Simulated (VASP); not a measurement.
All values below come from modified Becke-Johnson potential (mBJ), VASP's PBE PAW potentials (set 64) (plane waves; VASP).

VASP ran on this input.

### POSCAR
```
Ga6In2P8
1
    0.0000000000     5.6174773476     5.6174773476
    5.6174773476     0.0000000000     5.6174773476
    5.6174773476     5.6174773476     0.0000000000
Ga P In
6 8 2
Direct
  1.0000000000   1.0000000000   1.0000000000
  1.0000000000   1.0000000000   0.5000000000
  1.0000000000   0.5000000000   1.0000000000
  0.5000000000   1.0000000000   0.5000000000
  0.5000000000   0.5000000000   1.0000000000
  0.5000000000   0.5000000000   0.5000000000
  0.1101290210   0.1299569930   0.1299569930
  0.1299569930   0.1101290210   0.6299569930
  0.1299569930   0.6299569930   0.1101290210
  0.1299569930   0.6299569930   0.6299569930
  0.6299569930   0.1299569930   0.1299569930
  0.6299569930   0.1299569930   0.6101290210
  0.6299569930   0.6101290210   0.1299569930
  0.6101290210   0.6299569930   0.6299569930
  1.0000000000   0.5000000000   0.5000000000
  0.5000000000   1.0000000000   1.0000000000
```

**KPOINTS**
```
Automatic mesh
0
Gamma
4 4 4
0 0 0
```

### INCAR
```
! general
SYSTEM =Ga6In2P8
PREC   =Accurate
ENCUT  =400
LREAL  =Auto
LASPH  =.True.

! electronic loop
EDIFF  =1E-6
NELM   =200
ALGO   =Normal
LMAXMIX=4
LMIXTAU=.True.

! smearing
ISMEAR =0
SIGMA  =0.05

! functional
METAGGA=MBJ

! ions
ISIF   =0

! output
LWAVE  =.False.
LCHARG =.False.
```

POTCAR, in this order: Ga_d P In_d (PBE.64 set). Program: vasp_std. Read from the step before: WAVECAR.

The run wrote:

**OUTCAR**
```
 ion  position               nearest neighbor table
   1  0.000  0.000  0.000-   7 2.40   8 2.40   9 2.40  11 2.40
   2  0.000  0.000  0.500-   8 2.40   7 2.40  10 2.40  12 2.40
   3  0.000  0.500  0.000-   9 2.40   7 2.40  10 2.40  13 2.40
   4  0.500  0.000  0.500-  12 2.40  11 2.40   8 2.40  14 2.40
   5  0.500  0.500  0.000-  13 2.40  11 2.40   9 2.40  14 2.40
   6  0.500  0.500  0.500-  14 2.40  12 2.40  13 2.40  10 2.40
   7  0.110  0.130  0.130-   1 2.40   2 2.40   3 2.40  16 2.53
   8  0.130  0.110  0.630-   2 2.40   1 2.40   4 2.40  15 2.53
   9  0.130  0.630  0.110-   3 2.40   1 2.40   5 2.40  15 2.53
  10  0.130  0.630  0.630-   2 2.40   3 2.40   6 2.40  15 2.53
  11  0.630  0.130  0.130-   1 2.40   4 2.40   5 2.40  16 2.53
  12  0.630  0.130  0.610-   4 2.40   2 2.40   6 2.40  16 2.53
  13  0.630  0.610  0.130-   5 2.40   3 2.40   6 2.40  16 2.53
  14  0.610  0.630  0.630-   6 2.40   5 2.40   4 2.40  15 2.53
  15  0.000  0.500  0.500-  10 2.53   9 2.53   8 2.53  14 2.53
  16  0.500  0.000  0.000-  11 2.53   7 2.53  12 2.53  13 2.53
  LATTYP: Found a face centered cubic cell.
 ALAT       =    11.2349546952
 Subroutine PRICEL returns following result:
  LATTYP: Found a simple cubic cell.
 ALAT       =     5.6174773476
 Subroutine GETGRP returns: Found 24 space group operations
The static configuration has the point symmetry D_2d.
 The point group associated with its full space group is T_d .
...
```

File OSZICAR:
```
       N       E                     dE             d eps       ncg     rms          rms(c)
DAV:   1     0.139948243793E+04    0.13995E+04   -0.13654E+01  1858   0.262E+01    0.411E+00
DAV:   2     0.139829513735E+04   -0.11873E+01   -0.13405E+01  1376   0.156E+01    0.835E+00
DAV:   3     0.139908111052E+04    0.78597E+00   -0.98330E-01  1650   0.484E+00    0.767E+00
DAV:   4     0.140005307623E+04    0.97197E+00   -0.12604E-01  1482   0.158E+00    0.693E+00
DAV:   5     0.140402351674E+04    0.39704E+01   -0.48489E-01  1460   0.250E+00    0.261E+00
DAV:   6     0.140624857991E+04    0.22251E+01   -0.98386E-01  1388   0.330E+00    0.152E+00
DAV:   7     0.140638492981E+04    0.13635E+00   -0.60050E-02  1818   0.971E-01    0.159E+00
DAV:   8     0.140634758433E+04   -0.37345E-01   -0.26409E-03  1600   0.277E-01    0.172E+00
DAV:   9     0.140646842319E+04    0.12084E+00   -0.49591E-03  1528   0.293E-01    0.133E+00
DAV:  10     0.140643565057E+04   -0.32773E-01   -0.96010E-02  1772   0.121E+00    0.113E+00
DAV:  11     0.140650693974E+04    0.71289E-01   -0.14646E-02  1644   0.564E-01    0.842E-01
DAV:  12     0.140662454801E+04    0.11761E+00   -0.31270E-03  1746   0.192E-01    0.738E-01
DAV:  13     0.140661451768E+04   -0.10030E-01   -0.40832E-03  1710   0.239E-01    0.394E-01
DAV:  14     0.140673711084E+04    0.12259E+00   -0.21332E-03  1712   0.190E-01    0.341E-01
DAV:  15     0.140671437210E+04   -0.22739E-01   -0.13295E-03  1486   0.164E-01    0.203E-01
DAV:  16     0.140668111632E+04   -0.33256E-01   -0.15490E-04  1740   0.516E-02    0.117E-01
DAV:  17     0.140663729225E+04   -0.43824E-01   -0.65816E-05  1526   0.416E-02    0.119E-01
DAV:  18     0.140658119387E+04   -0.56098E-01   -0.54936E-04  1696   0.880E-02    0.108E-01
DAV:  19     0.140659666992E+04    0.15476E-01   -0.10988E-04  1622   0.521E-02    0.867E-02
DAV:  20     0.140660731739E+04    0.10647E-01   -0.40629E-05  1634   0.231E-02    0.483E-02
DAV:  21     0.140661446707E+04    0.71497E-02   -0.58501E-06  1286   0.104E-02    0.286E-02
DAV:  22     0.140662102620E+04    0.65591E-02   -0.24912E-06  1106   0.690E-03    0.143E-02
DAV:  23     0.140662743326E+04    0.64071E-02   -0.72887E-07   820   0.486E-03    0.412E-03
DAV:  24     0.140663041858E+04    0.29853E-02   -0.35706E-07   808   0.342E-03    0.674E-03
DAV:  25     0.140663031690E+04   -0.10168E-03   -0.28659E-07   808   0.390E-03    0.591E-03
DAV:  26     0.140663037933E+04    0.62438E-04   -0.21646E-07   808   0.232E-03    0.473E-03
DAV:  27     0.140662896612E+04   -0.14132E-02   -0.13043E-07   808   0.210E-03    0.178E-03
DAV:  28     0.140662839206E+04   -0.57405E-03   -0.55786E-08   808   0.118E-03    0.788E-04
DAV:  29     0.140662857888E+04    0.18682E-03   -0.26200E-08   808   0.795E-04    0.798E-04
DAV:  30     0.140662840728E+04   -0.17160E-03   -0.16282E-08   814   0.633E-04    0.573E-04
DAV:  31     0.140662838812E+04   -0.19159E-04   -0.10271E-08   808   0.486E-04    0.534E-04
DAV:  32     0.140662840142E+04    0.13303E-04   -0.91377E-09   814   0.438E-04    0.322E-04
DAV:  33     0.140662840756E+04    0.61395E-05   -0.47718E-09   808   0.324E-04    0.289E-04
DAV:  34     0.140662840447E+04   -0.30894E-05   -0.26660E-09   814   0.216E-04    0.336E-04
DAV:  35     0.140662838893E+04   -0.15540E-04   -0.17213E-09   814   0.197E-04    0.344E-04
DAV:  36     0.140662833780E+04   -0.51131E-04   -0.13928E-09   814   0.154E-04    0.339E-04
DAV:  37     0.140662834845E+04    0.10651E-04   -0.88558E-10   808   0.137E-04    0.322E-04
DAV:  38     0.140662834412E+04   -0.43351E-05   -0.59143E-10   814   0.985E-05    0.347E-04
DAV:  39     0.140662834514E+04    0.10155E-05   -0.45429E-10   802   0.915E-05    0.420E-04
DAV:  40     0.140662833654E+04   -0.85943E-05   -0.32153E-10   814   0.806E-05    0.305E-04
DAV:  41     0.140662831714E+04   -0.19400E-04   -0.23183E-10   808   0.794E-05    0.178E-04
DAV:  42     0.140662831306E+04   -0.40789E-05   -0.16446E-10   814   0.593E-05    0.141E-04
DAV:  43     0.140662830431E+04   -0.87507E-05   -0.14795E-10   808   0.508E-05    0.106E-04
DAV:  44     0.140662829466E+04   -0.96471E-05   -0.69524E-11   814   0.439E-05    0.672E-05
DAV:  45     0.140662829048E+04   -0.41818E-05   -0.74244E-11   808   0.376E-05    0.666E-05
DAV:  46     0.140662828979E+04   -0.68900E-06   -0.40894E-11   814   0.297E-05
   1 F= 0.14066283E+04 E0= 0.14066283E+04  d E =-.194914E-15
```

**OUTCAR**
```
------------------------ aborting loop because EDIFF is reached ----------------------------------------
  volume of cell :      354.53
      direct lattice vectors                 reciprocal lattice vectors
     0.000000000  5.617477348  5.617477348    -0.089007925  0.089007925  0.089007925
     5.617477348  0.000000000  5.617477348     0.089007925 -0.089007925  0.089007925
     5.617477348  5.617477348  0.000000000     0.089007925  0.089007925 -0.089007925
 POSITION                                       TOTAL-FORCE (eV/Angst)
 -----------------------------------------------------------------------------------
      0.00000      0.00000      0.00000         0.000000     -0.000000     -0.000000
      2.80874      2.80874      0.00000         0.000000     -0.000000     -0.000000
      2.80874      0.00000      2.80874         0.000000     -0.000000     -0.000000
      2.80874      5.61748      2.80874         0.000000     -0.000000     -0.000000
      2.80874      2.80874      5.61748         0.000000     -0.000000     -0.000000
      5.61748      5.61748      5.61748         0.000000     -0.000000     -0.000000
      1.46006      1.34868      1.34868        -0.061034      0.061034      0.061034
      4.15742      4.26880      1.34868         0.061034     -0.061034      0.061034
      4.15742      1.34868      4.26880         0.061034      0.061034     -0.061034
      7.07754      4.26880      4.26880        -0.061034     -0.061034     -0.061034
      1.46006      4.26880      4.26880        -0.061034     -0.061034     -0.061034
      4.15742      6.96616      4.26880         0.061034      0.061034     -0.061034
      4.15742      4.26880      6.96616         0.061034     -0.061034      0.061034
      7.07754      6.96616      6.96616        -0.061034      0.061034      0.061034
      5.61748      2.80874      2.80874         0.000000     -0.000000     -0.000000
      0.00000      2.80874      2.80874         0.000000     -0.000000     -0.000000
 -----------------------------------------------------------------------------------
    total drift:                                0.001288      0.001288      0.001286
  FREE ENERGIE OF THE ION-ELECTRON SYSTEM (eV)
  ---------------------------------------------------
  free  energy   TOTEN  =      1406.6282897930 eV

  energy  without entropy=     1406.6282897930  energy(sigma->0) =     1406.62828979

     CMBJ =    1.0000

     CMBJA=   -0.0120

     CMBJB=    1.0230

     CMBJE=    0.5000

    CMBJ =    1.2174
```
(Selected blocks of OUTCAR.)

**OUTCAR**
```
 val. band max:        4.3816151224   @ k =   0.0000   0.0000   0.0000

 cond. band min:       6.4509056683   @ k =   0.0000   0.0000   0.0000


 Fermi energy:         4.6530696070

 k-point     1 :       0.0000    0.0000    0.0000
  band No.  band energies     occupation
      1     -10.3620      2.00000
      2     -10.3620      2.00000
      3     -10.3620      2.00000
      4     -10.3395      2.00000
      5     -10.3281      2.00000
      6     -10.3281      2.00000
      7     -10.3281      2.00000
      8     -10.2733      2.00000
      9     -10.2732      2.00000
     10     -10.2730      2.00000
     11     -10.2642      2.00000
     12     -10.2641      2.00000
     13     -10.2641      2.00000
     14     -10.2635      2.00000
     15     -10.2635      2.00000
     16     -10.2371      2.00000
     17     -10.2370      2.00000
     18     -10.2370      2.00000
     19     -10.1836      2.00000
     20     -10.1836      2.00000
     21     -10.1747      2.00000
     22     -10.1685      2.00000
     23     -10.1684      2.00000
     24     -10.1684      2.00000
     25     -10.1565      2.00000
     26     -10.1535      2.00000
     27     -10.1535      2.00000
     28     -10.1535      2.00000
     29     -10.1426      2.00000
     30     -10.1426      2.00000
     31      -9.9694      2.00000
     32      -9.9694      2.00000
     33      -9.9690      2.00000
     34      -9.9523      2.00000
     35      -9.9523      2.00000
     36      -9.9519      2.00000
     37      -9.7898      2.00000
     38      -9.7897      2.00000
     39      -9.7849      2.00000
     40      -9.7848      2.00000
     41      -7.4062      2.00000
     42      -5.6131      2.00000
     43      -5.6130      2.00000
     44      -5.6130      2.00000
     45      -5.5685      2.00000
     46      -4.8426      2.00000
     47      -4.8421      2.00000
     48      -4.8421      2.00000
     49      -1.8174      2.00000
     50      -1.8174      2.00000
     51      -1.5460      2.00000
...
```

mBJ is a potential without an energy functional, so only the levels count. Unless said otherwise, spin-orbit coupling is left out, though it shifts the bands of the heavy elements here.

The cell's shape comes from a PBE relaxation. It is an ordered 2×2×2 zinc-blende cell that stands in for the GaP–InP alloy. The X and L points of the primitive zone fold onto its Γ, so band edges that both lie at Γ don't show that the alloy's gap is direct.
